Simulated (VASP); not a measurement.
Level of theory: PW91 GGA, VASP's PBE PAW potentials (set 64) (plane waves; VASP 6.6.1).

The input files of a VASP run:

**KPOINTS**
```
Regular mesh
0
G
  7 7 7
```

### INCAR
```
ALGO  =  Normal
EDIFF  =  1E-7
ENCUT  =  520
GGA  =  91
ISIF  =  2
ISMEAR  =  0
LASPH  =  .TRUE.
LCHARG  =  .FALSE.
LREAL  =  .FALSE.
LWAVE  =  .FALSE.
NELM  =  100
PREC  =  Accurate
SIGMA  =  0.05
SYSTEM  =  KCl
```

File POSCAR:
```
KCl
1
    0.0000000000     3.2213456600     3.2213456600
    3.2213456600     0.0000000000     3.2213456600
    3.2213456600     3.2213456600     0.0000000000
K Cl
1 1
Direct
  0.0000000000   0.0000000000   0.0000000000
  0.5000000000   0.5000000000   0.5000000000
```

POTCAR, in this order: K_sv Cl (PBE.64 set). Program: vasp_std.

Output

**OUTCAR**
```
 ion  position               nearest neighbor table
   1  0.000  0.000  0.000-   2 3.22   2 3.22   2 3.22   2 3.22   2 3.22   2 3.22
   2  0.500  0.500  0.500-   1 3.22   1 3.22   1 3.22   1 3.22   1 3.22   1 3.22
  LATTYP: Found a face centered cubic cell.
 ALAT       =     6.4426913200
 Subroutine PRICEL returns:
 Original cell was already a primitive cell.
 Subroutine GETGRP returns: Found 48 space group operations
The static configuration has the point symmetry O_h .
The dynamic configuration has the point symmetry O_h .
 Subroutine INISYM returns: Found 48 space group operations
 Subroutine IBZKPT returns following result:
 Found     20 irreducible k-points:

 Following reciprocal coordinates:
            Coordinates               Weight
  0.000000  0.000000  0.000000      1.000000
  0.142857  0.000000  0.000000      8.000000
  0.285714  0.000000  0.000000      8.000000
  0.428571  0.000000  0.000000      8.000000
  0.142857  0.142857  0.000000      6.000000
  0.285714  0.142857  0.000000     24.000000
  0.428571  0.142857  0.000000     24.000000
 -0.428571  0.142857  0.000000     24.000000
 -0.285714  0.142857  0.000000     24.000000
 -0.142857  0.142857  0.000000     12.000000
  0.285714  0.285714  0.000000      6.000000
  0.428571  0.285714  0.000000     24.000000
 -0.428571  0.285714  0.000000     24.000000
 -0.285714  0.285714  0.000000     12.000000
  0.428571  0.428571  0.000000      6.000000
 -0.428571  0.428571  0.000000     12.000000
  0.428571  0.285714  0.142857     24.000000
 -0.428571  0.285714  0.142857     48.000000
 -0.428571  0.428571  0.142857     24.000000
 -0.285714  0.428571  0.142857     24.000000
   k-points           NKPTS =     20   k-points in BZ     NKDIM =     20   number of bands    NBANDS=     12
   number of dos      NEDOS =    301   number of ions     NIONS =      2
   total plane-waves  NPLWV =  46656
   dimension x,y,z NGX =    36 NGY =   36 NGZ =   36
   dimension x,y,z NGXF=    72 NGYF=   72 NGZF=   72
   ions per type =               1   1
   PREC   = accura    normal or accurate (medium, high low for compatibility)
   ISTART =      0    job   : 0-new  1-cont  2-samecut
   ICHARG =      2    charge: 1-file 2-atom 10-const
   ISPIN  =      1    spin polarized calculation?
   LNONCOLLINEAR =      F non collinear calculations
   LSORBIT =      F    spin-orbit coupling
   INIWAV =      1    electr: 0-lowe 1-rand  2-diag
   ENCUT  =  520.0 eV  38.22 Ry    6.18 a.u.   8.47  8.47  8.47*2*pi/ulx,y,z
   NELM   =    100;   NELMIN=  2; NELMDL= -5     # of ELM steps
   EDIFF  = 0.1E-06   stopping-criterion for ELM
   LREAL  =      F    real-space projection
   NLSPLINE    = F    spline interpolate recip. space projectors
   LMAXMIX     =    2 max onsite mixed and CHGCAR
   VOSKOWN=      0    Vosko Wilk Nusair interpolation
   EDIFFG = 0.1E-05   stopping-criterion for IOM
   NSW    =      0    number of steps for IOM
   NBLOCK =      1;   KBLOCK =      1    inner block; outer block
   IBRION =     -1    ionic relax: 0-MD 1-quasi-New 2-CG
   NFREE  =      0    steps in history (QN), initial steepest desc. (CG)
   ISIF   =      2    stress and relaxation
   ISYM   =      2    0-nonsym 1-usesym 2-fastsym
   TEIN   =    0.0    initial temperature
   TEBEG  =    0.0;   TEEND  =   0.0 temperature during run
   SMASS  =  -3.00    Nose mass-parameter (am)
   PSTRESS=    0.0 pullay stress
   NELECT =      16.0000    total number of electrons
   EFERMI =   0.00;   METHOD = LEGACY
   ISMEAR =     0;   SIGMA  =   0.05  broadening in eV -4-tet -1-fermi 0-gaus
   IALGO  =     38    algorithm
   LDIAG  =      T    sub-space diagonalisation (order eigenvalues)
   IMIX   =      4    mixing-type and parameters
     AMIX     =   0.40;   BMIX     =  1.00
     AMIX_MAG =   1.60;   BMIX_MAG =  1.00
...
```

**OSZICAR**
```
       N       E                     dE             d eps       ncg     rms          rms(c)
DAV:   1     0.109529665457E+03    0.10953E+03   -0.72871E+03   480   0.119E+03
DAV:   2    -0.701496532204E+00   -0.11023E+03   -0.10244E+03   612   0.274E+02
DAV:   3    -0.696963848350E+01   -0.62681E+01   -0.62466E+01   612   0.631E+01
DAV:   4    -0.718404972081E+01   -0.21441E+00   -0.21412E+00   880   0.104E+01
DAV:   5    -0.718459564452E+01   -0.54592E-03   -0.54591E-03   616   0.598E-01    0.312E+00
DAV:   6    -0.687059453118E+01    0.31400E+00   -0.59129E-01   580   0.407E+00    0.251E+00
DAV:   7    -0.685314251094E+01    0.17452E-01   -0.13522E-01   608   0.220E+00    0.146E+00
DAV:   8    -0.686731817132E+01   -0.14176E-01   -0.22480E-02   676   0.126E+00    0.187E-01
DAV:   9    -0.686841862166E+01   -0.11005E-02   -0.15598E-03   628   0.272E-01    0.112E-01
DAV:  10    -0.686927624675E+01   -0.85763E-03   -0.86871E-04   552   0.229E-01    0.143E-02
DAV:  11    -0.686929507326E+01   -0.18827E-04   -0.26174E-05   680   0.375E-02    0.800E-03
DAV:  12    -0.686930013133E+01   -0.50581E-05   -0.85006E-06   584   0.207E-02    0.377E-03
DAV:  13    -0.686930029810E+01   -0.16677E-06   -0.97738E-07   632   0.774E-03    0.993E-04
DAV:  14    -0.686930041488E+01   -0.11678E-06   -0.16820E-07   588   0.324E-03    0.246E-04
DAV:  15    -0.686930044215E+01   -0.27265E-07   -0.39319E-09   460   0.536E-04
   1 F= -.68693004E+01 E0= -.68693004E+01  d E =-.364542E-11
```

OUTCAR:
```
------------------------ aborting loop because EDIFF is reached ----------------------------------------
  FORCE on cell =-STRESS in cart. coord.  units (eV):
  Direction    XX          YY          ZZ          XY          YZ          ZX
  --------------------------------------------------------------------------------------
  Total       -0.1962577     -0.1962577     -0.1962577      0.0000000      0.0000000      0.0000000
  in kB       -4.7032212     -4.7032212     -4.7032212      0.0000000      0.0000000      0.0000000
  external PRESSURE =      -4.7032212 kB  Pullay stress =       0.0000000 kB
  volume of cell :       66.86
      direct lattice vectors                 reciprocal lattice vectors
     0.000000000  3.221345660  3.221345660    -0.155214638  0.155214638  0.155214638
     3.221345660  0.000000000  3.221345660     0.155214638 -0.155214638  0.155214638
     3.221345660  3.221345660  0.000000000     0.155214638  0.155214638 -0.155214638
  FREE ENERGIE OF THE ION-ELECTRON SYSTEM (eV)
  ---------------------------------------------------
  free  energy   TOTEN  =        -6.8693004421 eV

  energy  without entropy=       -6.8693004421  energy(sigma->0) =       -6.86930044
```
(Selected blocks of OUTCAR.)

### OUTCAR
```
 val. band max:       -2.1600363441   @ k =   0.0000   0.0000   0.0000

 cond. band min:       2.8302377865   @ k =   0.0000   0.0000   0.0000


 Fermi energy:        -1.9477220936

 k-point     1 :       0.0000    0.0000    0.0000
  band No.  band energies     occupation
      1     -29.4869      2.00000
      2     -14.1722      2.00000
      3     -13.0033      2.00000
      4     -13.0033      2.00000
      5     -13.0033      2.00000
      6      -2.1600      2.00000
      7      -2.1600      2.00000
      8      -2.1600      2.00000
      9       2.8302      0.00000
     10       6.1825      0.00000
     11       6.1825      0.00000
     12       6.1825      0.00000

 k-point     2 :       0.1429    0.0000    0.0000
  band No.  band energies     occupation
      1     -29.4855      2.00000
      2     -14.2084      2.00000
      3     -13.0048      2.00000
      4     -13.0048      2.00000
      5     -12.9588      2.00000
      6      -2.3720      2.00000
      7      -2.2141      2.00000
      8      -2.2141      2.00000
      9       3.2777      0.00000
     10       6.0380      0.00000
     11       6.4187      0.00000
     12       6.4187      0.00000

 k-point     3 :       0.2857    0.0000    0.0000
  band No.  band energies     occupation
      1     -29.4824      2.00000
      2     -14.2818      2.00000
      3     -13.0081      2.00000
      4     -13.0081      2.00000
      5     -12.8665      2.00000
      6      -2.7770      2.00000
      7      -2.3308      2.00000
      8      -2.3308      2.00000
      9       4.2925      0.00000
     10       5.9407      0.00000
     11       7.0769      0.00000
     12       7.0769      0.00000

 k-point     4 :       0.4286    0.0000    0.0000
  band No.  band energies     occupation
      1     -29.4799      2.00000
      2     -14.3345      2.00000
      3     -13.0107      2.00000
      4     -13.0107      2.00000
      5     -12.7984      2.00000
      6      -3.0547      2.00000
...
```

The compound is KCl in the rock salt structure. This cell is one point of a volume scan, at 1.03 of the reference volume.
